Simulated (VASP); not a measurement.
# NaI (P4/nmm) in VASP: single point with PBEsol

Aim: the single point of NaI with PBEsol.

Everything below comes from runs of VASP 6.6.1. Logs are shortened: lines on timing, memory, paths and dates and some standing lists are left out, and cuts for length are marked.

### Step 1. The cell of the first run

Symmetry: P4/nmm, No. 129, tetragonal system. Conventional cell: a = 5.639 Å, b = 5.639 Å, c = 3.987 Å, α = 90.00°, β = 90.00°, γ = 90.00°. Na (site symmetry -4m2) has 8 I at 3.21 to 3.73 Å and 6 Na at 3.99 Å within 4.2 Å. Within 4.2 Å of I (site symmetry 4mm) lie 8 Na at 3.21 to 3.73 Å and 6 I at 3.99 to 4.09 Å.

### Step 2. Single point, PBEsol (atoms displaced along a vibrational mode)

INCAR reads:

```
ALGO = Normal
EDIFF = 1E-6
ENCUT = 520
GGA = PS
ISIF = 2
ISMEAR = 0
LASPH = T
LCHARG = T
LELF = T
LREAL = F
LVHAR = T
LWAVE = F
NBANDS = 22
NELM = 60
PREC = Accurate
SIGMA = 0.02
```

KPOINTS reads:

```
k-points
0
Gamma
  6 4 4
```

POSCAR reads:

```
NaI
1.0
   -3.9873006710      0.0000000000      0.0000000000
    0.0000000000     -3.9873006710     -3.9873006710
    0.0000000000     -3.9873006710      3.9873006710
Na I
2 2
Direct
    0.0000000000      0.5000000000      0.5000000000
    0.0000000000      1.0000000000      1.0000000000
    0.3871416938      0.0000000000      0.5000000000
    0.6128583062      0.5000000000      0.0000000000
```

Potentials or basis: VASP PAW PBE potentials, release 64 (Na_pv, I).

Run with:

```console
cat potpaw_PBE.64/Na_pv/POTCAR potpaw_PBE.64/I/POTCAR > POTCAR
mpirun -np 1 vasp_std > vasp.out
```

OUTCAR:

```text
EDIFF = 1E-6
   ENCUT = 520
   GGA = PS
   ISIF = 2
   ISMEAR = 0
   LASPH = T
   LREAL = F
   NELM = 60
   PREC = Accurate

 ion  position               nearest neighbor table
   1  0.000  0.500  0.500-
   2  0.000  0.000  0.000-
   3  0.387  0.000  0.500-
   4  0.613  0.500  0.000-

  LATTYP: Found a simple tetragonal cell.
 ALAT       =     5.6388946862
 C/A-ratio  =     0.7071067812

  Lattice vectors:

 A1 = (   0.0000000000,  -3.9873006710,  -3.9873006710)
 A2 = (   0.0000000000,  -3.9873006710,   3.9873006710)
 A3 = (  -3.9873006710,   0.0000000000,   0.0000000000)

Analysis of symmetry for initial positions (statically):
=====================================================================
 Subroutine PRICEL returns:
 Original cell was already a primitive cell.

 Routine SETGRP: Setting up the symmetry group for a
 simple tetragonal supercell.

 Subroutine GETGRP returns: Found 16 space group operations
 (whereof  8 operations were pure point group operations)
 out of a pool of 16 trial point group operations.

The static configuration has the point symmetry D_2d.
 The point group associated with its full space group is D_4h.

Analysis of symmetry for dynamics (positions and initial velocities):
=====================================================================
 Subroutine PRICEL returns:
 Original cell was already a primitive cell.

 Routine SETGRP: Setting up the symmetry group for a
 simple tetragonal supercell.

 Subroutine GETGRP returns: Found 16 space group operations
 (whereof  8 operations were pure point group operations)
 out of a pool of 16 trial point group operations.

The dynamic configuration has the point symmetry D_2d.
 The point group associated with its full space group is D_4h.

 Subroutine INISYM returns: Found 16 space group operations
 (whereof  8 operations are pure point group operations),
 and found     1 'primitive' translations

----------------------------------------------------------------------------------------

                                     Primitive cell

  volume of cell :     126.7847

  direct lattice vectors                    reciprocal lattice vectors
    -3.987300671  0.000000000  0.000000000    -0.250796236  0.000000000  0.000000000
     0.000000000 -3.987300671 -3.987300671     0.000000000 -0.125398118 -0.125398118
     0.000000000 -3.987300671  3.987300671     0.000000000 -0.125398118  0.125398118

  length of vectors
     3.987300671  5.638894686  5.638894686     0.250796236  0.177339719  0.177339719

  position of ions in fractional coordinates (direct lattice)
     0.000000000  0.500000000  0.500000000
     0.000000000  0.000000000  0.000000000
     0.387141694  0.000000000  0.500000000
     0.612858306  0.500000000  0.000000000

  ion indices of the primitive-cell ions
   primitive index   ion index
                 1           1
                 2           2
                 3           3
                 4           4

----------------------------------------------------------------------------------------

 KPOINTS: k-points

Automatic generation of k-mesh.
 Grid dimensions read from file:
 generate k-points for:    6    4    4

 Generating k-lattice:

  Cartesian coordinates                     Fractional coordinates (reciprocal lattice)
    -0.041799373  0.000000000  0.000000000     0.166666667  0.000000000  0.000000000
     0.000000000 -0.031349529 -0.031349529     0.000000000  0.250000000  0.000000000
     0.000000000 -0.031349529  0.031349529     0.000000000  0.000000000  0.250000000

  Length of vectors
     0.041799373  0.044334930  0.044334930

  Shift w.r.t. Gamma in fractional coordinates (k-lattice)
     0.000000000  0.000000000  0.000000000

 Subroutine IBZKPT returns following result:
 ===========================================

 Found     24 irreducible k-points:

 Following reciprocal coordinates:
            Coordinates               Weight
  0.000000  0.000000  0.000000      1.000000
  0.166667  0.000000  0.000000      2.000000
  0.333333  0.000000  0.000000      2.000000
  0.500000  0.000000  0.000000      1.000000
  0.000000  0.250000  0.000000      4.000000
  0.166667  0.250000  0.000000      8.000000
[... 16 lines left out ...]
  0.333333  0.500000  0.500000      2.000000
  0.500000  0.500000  0.500000      1.000000
   k-points           NKPTS =     24   k-points in BZ     NKDIM =     24   number of bands    NBANDS=     22
   number of dos      NEDOS =    301   number of ions     NIONS =      4
   total plane-waves  NPLWV =  52920
   dimension x,y,z NGX =    30 NGY =   42 NGZ =   42
   dimension x,y,z NGXF=    60 NGYF=   84 NGZF=   84
   ions per type =               2   2
   NGX,Y,Z   is equivalent  to a cutoff of  12.51, 12.38, 12.38 a.u.
   NGXF,Y,Z  is equivalent  to a cutoff of  25.02, 24.76, 24.76 a.u.
 SYSTEM =  unknown system
   PREC   = accura    normal or accurate (medium, high low for compatibility)
   ISTART =      0    job   : 0-new  1-cont  2-samecut
   ICHARG =      2    charge: 1-file 2-atom 10-const
   ISPIN  =      1    spin polarized calculation?
   LNONCOLLINEAR =      F non collinear calculations
   LSORBIT =      F    spin-orbit coupling
   LASPH  =      T    aspherical Exc in radial PAW
   ENCUT  =  520.0 eV  38.22 Ry    6.18 a.u.   7.41 10.48 10.48*2*pi/ulx,y,z
   NELM   =     60;   NELMIN=  2; NELMDL= -5     # of ELM steps
   EDIFF  = 0.1E-05   stopping-criterion for ELM
   LREAL  =      F    real-space projection
   EDIFFG = 0.1E-04   stopping-criterion for IOM
   NSW    =      0    number of steps for IOM
   IBRION =     -1    ionic relax: 0-MD 1-quasi-New 2-CG
   NFREE  =      0    steps in history (QN), initial steepest desc. (CG)
   ISIF   =      2    stress and relaxation
   ISYM   =      2    0-nonsym 1-usesym 2-fastsym
   POTIM  = 0.5000    time-step for ionic-motion
   TEBEG  =    0.0;   TEEND  =   0.0 temperature during run
   PSTRESS=    0.0 pullay stress
   NELECT =      28.0000    total number of electrons
   NUPDOWN=      -1.0000    fix difference up-down
   EMIN   =  10.00;   EMAX   =-10.00  energy-range for DOS
   EFERMI =   0.00;   METHOD = LEGACY
   ISMEAR =     0;   SIGMA  =   0.02  broadening in eV -4-tet -1-fermi 0-gaus
   EFERMI_NEDOS =   21; number of points for ismear=-14 and -15
   IALGO  =     38    algorithm
   IMIX   =      4    mixing-type and parameters
     AMIX     =   0.40;   BMIX     =  1.00
     AMIX_MAG =   1.60;   BMIX_MAG =  1.00
  volume/ion in A,a.u.               =      31.70       213.90
  Fermi-wavevector in a.u.,A,eV,Ry     =   0.989552  1.869982 13.322998  0.979213
  Thomas-Fermi vector in A             =   2.121159
   LORBIT       =      0    0 simple, 1 ext, 2 COOP (PROOUT), +10 PAW based schemes
   GGA     = PS    functional components
   LHFCALC =     F    Hartree Fock is set to
   AEXX    =    0.0000 exact exchange contribution
   IVDW    =     0    specifies the selected vdW correction
   LEPSILON=     F    determine dielectric tensor
   LRPA    =     F    only Hartree local field effects (RPA)
 non-spin polarized calculation
 Gauss-broadening in eV      SIGMA  =   0.02
  energy-cutoff  :      520.00
  volume of cell :      126.78
 maximum number of plane-waves:      3443
 NGX is ok and might be reduce to    30
   NGX = 15   NGY = 21   NGZ = 21

 number of electron      27.9999959 magnetization

 Free energy of the ion-electron system (eV)
  ---------------------------------------------------
  ext. energy  EPLUGINS =         0.00000000
  ---------------------------------------------------
  free energy    TOTEN  =       -10.93212855 eV

  energy without entropy =      -10.93212855  energy(sigma->0) =      -10.93212855

 E-fermi :   2.0012     XC(G=0):  -8.1439

 val. band max:        1.8132423583   @ k =   0.0000   0.5000   0.2500
 cond. band min:       4.5458816517   @ k =   0.0000   0.0000   0.0000
 fundamental gap:      2.7326392934
 Fermi energy:         2.0011954904

 k-point     1 :       0.0000    0.0000    0.0000
  band No.  band energies     occupation
      1     -21.1862      2.00000
      2     -21.1842      2.00000
      3     -21.1796      2.00000
      4     -21.1796      2.00000
      5     -21.1705      2.00000
      6     -21.1705      2.00000
[... 14 lines left out ...]
     21      10.6508      0.00000
     22      11.3732      0.00000

 k-point     2 :       0.1667    0.0000    0.0000
  band No.  band energies     occupation
      1     -21.1888      2.00000
      2     -21.1865      2.00000
      3     -21.1792      2.00000
      4     -21.1792      2.00000
      5     -21.1703      2.00000
      6     -21.1703      2.00000
[... 14 lines left out ...]
     21       9.4443      0.00000
     22      11.5012      0.00000

 k-point     3 :       0.3333    0.0000    0.0000
  band No.  band energies     occupation
      1     -21.1939      2.00000
      2     -21.1910      2.00000
      3     -21.1786      2.00000
      4     -21.1786      2.00000
      5     -21.1698      2.00000
      6     -21.1698      2.00000
[... 14 lines left out ...]
     21       9.5969      0.00000
     22      10.1098      0.00000

 k-point     4 :       0.5000    0.0000    0.0000
  band No.  band energies     occupation
      1     -21.1965      2.00000
      2     -21.1933      2.00000
      3     -21.1783      2.00000
      4     -21.1783      2.00000
      5     -21.1696      2.00000
      6     -21.1696      2.00000
[... 14 lines left out ...]
     21       9.3356      0.00000
     22       9.5664      0.00000

 k-point     5 :       0.0000    0.2500    0.0000
  band No.  band energies     occupation
      1     -21.1859      2.00000
      2     -21.1845      2.00000
      3     -21.1785      2.00000
      4     -21.1782      2.00000
      5     -21.1721      2.00000
      6     -21.1718      2.00000
[... 14 lines left out ...]
     21      10.5546      0.00000
     22      11.0632      0.00000

 k-point     6 :       0.1667    0.2500    0.0000
  band No.  band energies     occupation
      1     -21.1884      2.00000
      2     -21.1868      2.00000
      3     -21.1782      2.00000
      4     -21.1779      2.00000
      5     -21.1719      2.00000
      6     -21.1716      2.00000
[... 14 lines left out ...]
     21       9.9879      0.00000
     22      10.5794      0.00000

 k-point     7 :       0.3333    0.2500    0.0000
  band No.  band energies     occupation
      1     -21.1935      2.00000
      2     -21.1914      2.00000
      3     -21.1775      2.00000
      4     -21.1773      2.00000
      5     -21.1713      2.00000
      6     -21.1711      2.00000
[... 324 lines left out ...]
      6     -21.1702      2.00000
[... 14 lines left out ...]
     21      10.3124      0.00000
     22      10.3124      0.00000

 k-point    21 :       0.0000    0.5000    0.5000
  band No.  band energies     occupation
      1     -21.1851      2.00000
      2     -21.1851      2.00000
      3     -21.1818      2.00000
      4     -21.1818      2.00000
      5     -21.1694      2.00000
      6     -21.1694      2.00000
[... 14 lines left out ...]
     21      10.0379      0.00000
     22      10.0379      0.00000

 k-point    22 :       0.1667    0.5000    0.5000
  band No.  band energies     occupation
      1     -21.1875      2.00000
      2     -21.1875      2.00000
      3     -21.1814      2.00000
      4     -21.1814      2.00000
      5     -21.1692      2.00000
      6     -21.1692      2.00000
[... 14 lines left out ...]
     21      10.0393      0.00000
     22      10.0394      0.00000

 k-point    23 :       0.3333    0.5000    0.5000
  band No.  band energies     occupation
      1     -21.1923      2.00000
      2     -21.1923      2.00000
      3     -21.1805      2.00000
      4     -21.1805      2.00000
      5     -21.1688      2.00000
      6     -21.1688      2.00000
[... 14 lines left out ...]
     21      10.6599      0.00000
     22      10.6599      0.00000

 k-point    24 :       0.5000    0.5000    0.5000
  band No.  band energies     occupation
      1     -21.1947      2.00000
      2     -21.1947      2.00000
      3     -21.1801      2.00000
      4     -21.1801      2.00000
      5     -21.1686      2.00000
      6     -21.1686      2.00000
[... 14 lines left out ...]
     21      10.3058      0.00000
     22      10.3058      0.00000

------------------------ aborting loop because EDIFF is reached ----------------------------------------

  FORCE on cell =-STRESS in cart. coord.  units (eV):
  Direction    XX          YY          ZZ          XY          YZ          ZX
  --------------------------------------------------------------------------------------
  -------------------------------------------------------------------------------------
  Total        1.1473974     -0.3092857     -0.3092857      0.0000000      0.0000000      0.0000000
  in kB       14.4996484     -3.9084397     -3.9084397      0.0000000      0.0000000      0.0000000
  external PRESSURE =       2.2275897 kB  Pullay stress =       0.0000000 kB

 VOLUME and BASIS-vectors are now :
 -----------------------------------------------------------------------------
  energy-cutoff  :      520.00
  volume of cell :      126.78
      direct lattice vectors                 reciprocal lattice vectors
    -3.987300671  0.000000000  0.000000000    -0.250796236  0.000000000  0.000000000
     0.000000000 -3.987300671 -3.987300671     0.000000000 -0.125398118 -0.125398118
     0.000000000 -3.987300671  3.987300671     0.000000000 -0.125398118  0.125398118

 POSITION                                       TOTAL-FORCE (eV/Angst)
 -----------------------------------------------------------------------------------
      0.00000     -3.98730      0.00000         0.000000     -0.000000     -0.000000
      0.00000      0.00000      0.00000         0.000000     -0.000000     -0.000000
     -1.54365     -1.99365      1.99365         0.147423      0.000000      0.000000
     -2.44365     -1.99365     -1.99365        -0.147423     -0.000000     -0.000000
 -----------------------------------------------------------------------------------
    total drift:                               -0.000000     -0.000000     -0.000000

  FREE ENERGIE OF THE ION-ELECTRON SYSTEM (eV)
  ---------------------------------------------------
  free  energy   TOTEN  =       -10.9321285471 eV

  energy  without entropy=      -10.9321285471  energy(sigma->0) =      -10.93212855
```

It took 54 s on 1 thread of Intel Xeon Platinum 8488C (Sapphire Rapids), shared host; peak memory 0.24 GiB.

Results:

| Item | Value |
| --- | --- |
| Free energy | -10.9321 eV |
| Pressure | 0.2 GPa |
| Largest force | 0.147 eV/Å |
| Band gap on the k mesh | 2.73 eV (least direct gap 2.75 eV) |

Forces on the atoms (eV/Å):
```
Na   0.000  0.000  0.000
Na   0.000  0.000  0.000
I    0.147  0.000  0.000
I   -0.147  0.000  0.000
```

Caveat: the cell differs from its parent crystal (atoms displaced along a vibrational mode); the PAW data sets were made with another functional, which shifts forces and pressure a little; spin-orbit coupling is left out, which moves the levels of the heavy elements.
